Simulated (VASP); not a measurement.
VASP runs on V (space group Im-3m) share one base input (PBE GGA, plane waves, VASP's PBE PAW potentials (set 64)) and change the settings named in each case.

### INCAR
```
ALGO = Normal
EDIFF = 1E-6
ENCUT = 300
GGA = PE
ISIF = 2
ISMEAR = 1
LASPH = T
LCHARG = F
LMAXMIX = 4
LREAL = F
LWAVE = F
NELM = 100
PREC = Accurate
SIGMA = 0.1
SYSTEM = V
```

### POSCAR
```
V
1
   -1.5061120000     1.5061120000     1.5061120000
    1.5061120000    -1.5061120000     1.5061120000
    1.5061120000     1.5061120000    -1.5061120000
V
1
Direct
  0.0000000000   0.0000000000   0.0000000000
```

**KPOINTS**
```
Automatic mesh
0
G
  20 20 20
```

POTCAR, in this order: V_sv (PBE.64 set). Program: vasp_std.

| change | E(σ→0) (eV/atom) | pressure (GPa) | −TS (eV) |
|---|---|---|---|
| base run | -8.9953 | -3.04 | -0.0001 |
| EDIFF = 1E-09, ENCUT = 420, KPOINTS 27×27×27 Γ-centred mesh | -8.9889 | -3.86 | 0.0001 |
| ENCUT = 240, ISMEAR = -1, SIGMA = 0.136, KPOINTS 6×6×6 Γ-centred mesh | -8.8427 | -37.61 | -0.1335 |
| ENCUT = 150, KPOINTS 8×8×8 Γ-centred mesh | 1.1587 | -1043.31 | -0.0007 |
| SIGMA = 0.5, KPOINTS 4×4×4 Γ-centred mesh | -9.1023 | -4.29 | 0.0266 |
| ENCUT = 150, SIGMA = 0.5, KPOINTS 2×2×2 Γ-centred mesh | 0.8391 | -1057.55 | -0.0807 |
| ENCUT = 180, GGA removed, ISMEAR = 0, SIGMA = 0.272, KPOINTS 3×3×3 Γ-centred mesh, POTCAR V_sv (LDA.64 set) | -7.0908 | -425.06 | -0.0822 |
 Energies of different potentials or functionals have different zeros.  At 300 eV the pressure can carry a Pulay error. Cutoffs of 150 to 240 eV are too low for this potential: the large negative pressures there, and the positive energies at 150 eV, come from the incomplete basis and say nothing about vanadium. The coarse k-meshes add errors of their own.

Left out are runs that ran out of time, are held back, or changed the cell or the kind of run, fixed moments of cells without a moment, rows past the twelfth, gaps on odd meshes, pressures of charged cells and columns that move by less than the noise.

The structure comes from a computed database's V entry; how it stands against other phases isn't given here. The cell was not relaxed at this level, its lattice was scaled by up to 2.5 %. The run is not spin-polarised, so no magnetic state was tried.
